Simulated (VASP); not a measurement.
Calculation: SCAN meta-GGA, VASP's PBE PAW potentials (set 64) (plane waves; VASP).

The input files of a VASP run:

### INCAR
```
SYSTEM = ZnF2
PREC = Accurate
ENCUT = 520
EDIFF = 1E-7
NELM = 100
ALGO = Normal
LREAL = .FALSE.
LASPH = .TRUE.
ISMEAR = -5
METAGGA = SCAN
LMIXTAU = .TRUE.
LMAXMIX = 4
LWAVE = .FALSE.
LCHARG = .FALSE.
LORBIT = 11
NEDOS = 601
ISIF = 2
LEFG = .TRUE.
```

File KPOINTS:
```
Regular mesh
0
gamma
5 5 8
0 0 0
```

File KPOINTS_OPT:
```
k-points along high-symmetry lines
6
Line-mode
Reciprocal
  0.000000   0.000000   0.000000 ! GAMMA
  0.000000   0.500000   0.000000 ! X

  0.000000   0.500000   0.000000 ! X
  0.500000   0.500000   0.000000 ! M

  0.500000   0.500000   0.000000 ! M
  0.000000   0.000000   0.000000 ! GAMMA

  0.000000   0.000000   0.000000 ! GAMMA
  0.000000   0.000000   0.500000 ! Z

  0.000000   0.000000   0.500000 ! Z
  0.000000   0.500000   0.500000 ! R

  0.000000   0.500000   0.500000 ! R
  0.500000   0.500000   0.500000 ! A

  0.500000   0.500000   0.500000 ! A
  0.000000   0.000000   0.500000 ! Z

  0.000000   0.500000   0.000000 ! X
  0.000000   0.500000   0.500000 ! R

  0.500000   0.500000   0.000000 ! M
  0.500000   0.500000   0.500000 ! A
```

**POSCAR**
```
ZnF2
1.0
  4.6845455001   0.0000000000   0.0000000000
  0.0000000000   4.6845455001   0.0000000000
  0.0000000000   0.0000000000   3.1248709579
Zn F
2 4
Direct
  0.0000000000   0.0000000000   0.0000000000
  0.5000000000   0.5000000000   0.5000000000
  0.3030516800   0.3030516800   1.0000000000
  0.8030516800   0.1969483200   0.5000000000
  0.1969483200   0.8030516800   0.5000000000
  0.6969483200   0.6969483200   0.0000000000
```

POTCAR, in this order: Zn F (PBE.64 set). Program: vasp_std.

The resulting files:

### OSZICAR
```
       N       E                     dE             d eps       ncg     rms          rms(c)
DAV:   1     0.575202801743E+03    0.57520E+03   -0.28357E+04  1884   0.234E+03
DAV:   2    -0.420377674855E+01   -0.57941E+03   -0.55688E+03  2085   0.553E+02
DAV:   3    -0.689051687615E+02   -0.64701E+02   -0.64355E+02  2182   0.198E+02
DAV:   4    -0.701491577372E+02   -0.12440E+01   -0.12432E+01  2119   0.296E+01
DAV:   5    -0.701590068942E+02   -0.98492E-02   -0.98485E-02  2189   0.257E+00    0.145E+01
DAV:   6    -0.584252307329E+02    0.11734E+02   -0.33613E+00  2596   0.439E+01    0.987E+00
DAV:   7    -0.560631399715E+02    0.23621E+01   -0.52512E+00  2599   0.264E+01    0.474E+00
DAV:   8    -0.651222632247E+02   -0.90591E+01   -0.35271E+00  2782   0.452E+01    0.145E+00
DAV:   9    -0.550337008019E+02    0.10089E+02   -0.17082E+00  2666   0.379E+01    0.101E+00
DAV:  10    -0.560954055167E+02   -0.10617E+01   -0.10621E+00  1881   0.102E+01    0.110E+00
DAV:  11    -0.561049206430E+02   -0.95151E-02   -0.35294E-02  2161   0.167E+00    0.119E+00
DAV:  12    -0.560934916976E+02    0.11429E-01   -0.16113E-03  3286   0.116E+00    0.100E+00
DAV:  13    -0.561750065349E+02   -0.81515E-01   -0.47623E-02  1890   0.516E+00    0.735E-01
DAV:  14    -0.561558666185E+02    0.19140E-01   -0.31724E-02  3140   0.544E+00    0.915E-01
DAV:  15    -0.561958449677E+02   -0.39978E-01   -0.25443E-02  1876   0.169E+00    0.107E+00
DAV:  16    -0.561993992936E+02   -0.35543E-02   -0.22902E-03  2050   0.112E+00    0.917E-01
DAV:  17    -0.562008918182E+02   -0.14925E-02   -0.11790E-03  1904   0.108E+00    0.753E-01
DAV:  18    -0.562006564336E+02    0.23538E-03   -0.67179E-04  2224   0.795E-01    0.604E-01
DAV:  19    -0.562007791141E+02   -0.12268E-03   -0.51133E-04  2437   0.471E-01    0.463E-01
DAV:  20    -0.562005259357E+02    0.25318E-03   -0.40174E-04  2196   0.719E-01    0.309E-01
DAV:  21    -0.562004937640E+02    0.32172E-04   -0.37276E-04  2535   0.584E-01    0.190E-01
DAV:  22    -0.562005052717E+02   -0.11508E-04   -0.17826E-04  2859   0.191E-01    0.143E-01
DAV:  23    -0.562004958615E+02    0.94102E-05   -0.30864E-05  2300   0.209E-01    0.947E-02
DAV:  24    -0.562005266439E+02   -0.30782E-04   -0.57474E-05  2334   0.268E-01    0.298E-02
DAV:  25    -0.562005316514E+02   -0.50075E-05   -0.30593E-05  2708   0.598E-02    0.159E-02
DAV:  26    -0.562005335948E+02   -0.19434E-05   -0.11279E-06  2101   0.104E-02    0.106E-02
DAV:  27    -0.562005367001E+02   -0.31053E-05   -0.37590E-07  1820   0.204E-02    0.479E-03
DAV:  28    -0.562005389028E+02   -0.22027E-05   -0.23671E-07  1835   0.191E-02    0.105E-03
DAV:  29    -0.562005389472E+02   -0.44416E-07   -0.22041E-07  1356   0.514E-03
   1 F= -.56200539E+02 E0= -.56200539E+02  d E =0.000000E+00
       N       E                     dE             ncg
       N       E                     dE             ncg
```

### OUTCAR
```
------------------------ aborting loop because EDIFF is reached ----------------------------------------
  FORCE on cell =-STRESS in cart. coord.  units (eV):
  Direction    XX          YY          ZZ          XY          YZ          ZX
  --------------------------------------------------------------------------------------
  Total       -0.0133670     -0.0133670      0.1144056     -0.0000000      0.0000000      0.0000000
  in kB       -0.3123051     -0.3123051      2.6729510     -0.0000000      0.0000000      0.0000000
  external PRESSURE =       0.6827803 kB  Pullay stress =       0.0000000 kB
  volume of cell :       68.58
      direct lattice vectors                 reciprocal lattice vectors
     4.684545500  0.000000000  0.000000000     0.213467881  0.000000000  0.000000000
     0.000000000  4.684545500  0.000000000     0.000000000  0.213467881  0.000000000
     0.000000000  0.000000000  3.124870958     0.000000000  0.000000000  0.320013214
 POSITION                                       TOTAL-FORCE (eV/Angst)
 -----------------------------------------------------------------------------------
      0.00000      0.00000      0.00000         0.000000     -0.000000      0.000000
      2.34227      2.34227      1.56244         0.000000     -0.000000      0.000000
      1.41966      1.41966      0.00000        -0.002753     -0.002753      0.000000
      3.76193      0.92261      1.56244        -0.002753      0.002753      0.000000
      0.92261      3.76193      1.56244         0.002753     -0.002753      0.000000
      3.26489      3.26489      0.00000         0.002753      0.002753     -0.000000
 -----------------------------------------------------------------------------------
    total drift:                                0.000000      0.000000      0.000000
  FREE ENERGIE OF THE ION-ELECTRON SYSTEM (eV)
  ---------------------------------------------------
  free  energy   TOTEN  =       -56.2005389472 eV

  energy  without entropy=      -56.2005389472  energy(sigma->0) =      -56.20053895

 total charge

# of ion       s       p       d       tot
------------------------------------------
    1        0.317   0.354   9.969  10.640
    2        0.317   0.354   9.969  10.640
    3        1.743   4.394   0.000   6.137
    4        1.743   4.394   0.000   6.137
    5        1.743   4.394   0.000   6.137
    6        1.743   4.394   0.000   6.137
--------------------------------------------------
tot          7.605  18.284  19.937  45.827

 Electric field gradients after diagonalization (V/A^2)
 (convention: |V_zz| > |V_xx| > |V_yy|)
----------------------------------------------------------------------
 ion       V_xx      V_yy      V_zz     asymmetry (V_yy - V_xx)/ V_zz
----------------------------------------------------------------------
   1     -12.550   -11.156    23.706       0.059
   2     -12.550   -11.156    23.706       0.059
   3      59.089    26.064   -85.153       0.388
   4      59.089    26.064   -85.153       0.388
   5      59.089    26.064   -85.153       0.388
   6      59.089    26.064   -85.153       0.388
```
(Selected blocks of OUTCAR.)

The compound is ZnF2 in the rutile structure. It was relaxed first.
